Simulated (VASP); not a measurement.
Set up this calculation in VASP 6.6.1, as the native input.

- Task: single point
- Functional: r2SCAN
- Potentials or basis: VASP PAW PBE potentials, release 64 (Ge_d, Tl_d, Fe)
- Cutoff: 520 eV
- k mesh: 4 × 4 × 3
- Occupations: fermi-dirac, width 0.1 eV
- Spin: no spin polarisation
- Dipole correction: no
- Further INCAR settings: ALGO = Normal; EDIFF = 1e-07; NBANDS = 59

TlFeGe2:

```
Ge Tl Fe
1.0
     0.00000    5.16613    0.00000
     5.63334   -2.58306    0.00000
     3.15825    0.00000   -5.89876
Ge Tl Fe
4 2 2
Direct
  0.53570 0.07140 0.71010
  0.46430 0.92860 0.28990
  0.17830 0.35660 0.90930
  0.82170 0.64340 0.09070
  0.17520 0.35040 0.36860
  0.82480 0.64960 0.63140
  0.24930 0.00000 0.00000
  0.75070 0.00000 0.00000
```

The cell was built by a generator and needn't be a form met in nature.

The input as run:

POSCAR

```
TlFeGe2
1.0
    0.0000000000      5.1661290000      0.0000000000
    5.6333390000     -2.5830640000      0.0000000000
    3.1582460000      0.0000000000     -5.8987590000
Ge Tl Fe
4 2 2
Direct
    0.5357000000      0.0714000000      0.7101000000
    0.4643000000      0.9286000000      0.2899000000
    0.1783000000      0.3566000000      0.9093000000
    0.8217000000      0.6434000000      0.0907000000
    0.1752000000      0.3504000000      0.3686000000
    0.8248000000      0.6496000000      0.6314000000
    0.2493000000      0.0000000000      0.0000000000
    0.7507000000      0.0000000000      0.0000000000
```

INCAR.step1

```
SYSTEM = TlFeGe2
  PREC = Accurate
  ENCUT = 520
  ISMEAR = -1
  SIGMA = 0.1
  LREAL = .False.
  LASPH = .True.
  NELM = 80
  NBANDS = 59
  GGA = PE
  ALGO = Normal
  EDIFF = 1E-4
  LWAVE = .True.
  LCHARG = .False.
```

INCAR.step2

```
SYSTEM = TlFeGe2
  PREC = Accurate
  ENCUT = 520
  EDIFF = 1E-7
  ISMEAR = -1
  SIGMA = 0.1
  LREAL = .False.
  LASPH = .True.
  NELM = 80
  ALGO = Normal
  ISIF = 2
  LWAVE = .False.
  LCHARG = .False.
  METAGGA = R2SCAN
  LMIXTAU = .True.
  NBANDS = 59
  ISTART = 1
```

KPOINTS

```
Automatic mesh
0
Gamma
  4 4 3
  0 0 0
```

Potentials or basis: VASP PAW PBE potentials, release 64 (Ge_d, Tl_d, Fe).

The run is started by

```console
$ cat potpaw_PBE.64/Ge_d/POTCAR potpaw_PBE.64/Tl_d/POTCAR potpaw_PBE.64/Fe/POTCAR > POTCAR
$ cp INCAR.step1 INCAR
$ mpirun -np 1 vasp_std > vasp.out
$ cp INCAR.step2 INCAR
$ mpirun -np 1 vasp_std > vasp.out
```

It gave:

```yaml
Pressure: 4.0 GPa
Largest_force: 1.368 eV/Å
Band_gap_on_the_k_mesh: none (metal or under the smearing width)
```

Caveat: the PAW data sets were made with another functional, which shifts forces and pressure a little.

Run time: 9.6 min on 1 thread of Intel(R) Xeon(R) Platinum 8488C (Sapphire Rapids) (shared host), peak memory 0.43 GiB.
